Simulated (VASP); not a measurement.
```
Hf
1.0
    1.59383    -2.75446     0.00000
    1.59383     2.75446     0.00000
    0.00000     0.00000     5.05210
Hf
2
Direct
  0.33333   0.66667   0.25000
  0.68008   0.34675   0.75000
```

The base run (VASP): PBE GGA, plane waves, VASP's PBE PAW potentials (set 64). Run with 400 eV cut-off, 12×12×7 Γ-centred mesh, first-order Methfessel-Paxton smearing of 0.10 eV, potentials Hf_pv.

The k-point spacing is varied, and the coarsest mesh (KSPACING = 0.8) also differs in its centring (KGAMMA = .FALSE.). Its small ΔE is a chance cancellation, not convergence: finer meshes at 0.6 and 0.4 are further off. ΔE counts from the most expensive setting. The base run took about 2 core-minutes. The timings are rough (shared machines, no repeats); factors under 2 mean little.

Pressures at a finite cut-off, here 400 eV, hold a Pulay part, which wasn't tested here.

| setting | cost over the base run | electronic steps | ΔE (meV/atom) | pressure (GPa) |
|---|---|---|---|---|
| KGAMMA = .FALSE., KSPACING = 0.8, KPOINTS file removed | about 1/10 | 12 | 1.3 | 1.22 |
| KGAMMA = .TRUE., KSPACING = 0.6, KPOINTS file removed | about 1/8 | 12 | 28.6 | 1.56 |
| KGAMMA = .TRUE., KSPACING = 0.4, KPOINTS file removed | about 1/4 | 12 | 16.3 | 1.45 |
| KGAMMA = .TRUE., KSPACING = 0.25, KPOINTS file removed | within a factor of 2 | 12 | 0.0 | 0.99 |
| base run | reference | 12 | 0.4 | 1.29 |
| KGAMMA = .TRUE., KSPACING = 0.16, KPOINTS file removed | within a factor of 2 | 12 | 0.0 | 1.25 |

Left out are runs that failed, have no time on record or changed the cell.

The compound is Hf in the hcp structure. The cell was not relaxed at this level, it is distorted from the ideal structure.
